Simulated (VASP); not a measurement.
Data:

```
CELL_PARAMETERS angstrom
      0.00000     3.57177     3.57177
      3.57177     0.00000     3.57177
      3.57177     3.57177     0.00000
ATOMIC_POSITIONS crystal
  Te 0.75000 0.75000 0.75000
  Te 0.50000 0.50000 0.50000
```

Calculation: r2SCAN meta-GGA, VASP's PBE PAW potentials (set 64) (plane waves; VASP). Settings: 400 eV cut-off, 10×10×10 Γ-centred mesh, tetrahedra with Blöchl corrections, potentials Te.

Unless said otherwise, spin-orbit coupling is left out, though it shifts the bands of the heavy elements here.

Question: Tabulate the total density of states (states/eV per cell) against energy (eV; zero at the valence-band maximum or, without a gap, the Fermi level).

Answer: 
```
E (eV) | DOS (states/eV)
    -9.92 | #### 0.48
    -9.36 | ## 0.23
    -8.80 |  0.00
    -8.24 |  0.00
    -7.68 |  0.00
    -7.13 |  0.00
    -6.57 |  0.00
    -6.01 |  0.00
    -5.45 |  0.00
    -4.89 |  0.05
    -4.33 | ############################## 3.80
    -3.77 | ################ 2.09
    -3.21 | ### 0.44
    -2.66 | ######## 1.04
    -2.10 | ########## 1.25
    -1.54 | ###### 0.76
    -0.98 | ####### 0.92
    -0.42 | ############## 1.81
     0.14 | ############## 1.76
     0.70 | ############# 1.68
     1.26 | ######################## 3.06
     1.81 | ###### 0.75
     2.37 |  0.00
     2.93 |  0.00
     3.49 |  0.00
```
Within 2 eV below the Fermi level the largest weight inside VASP's projection spheres is Te p.

The structure was generated: Te was put into the diamond type (Fd-3m), which need not be its known phase. It was relaxed first, which changed the volume by +41 %.
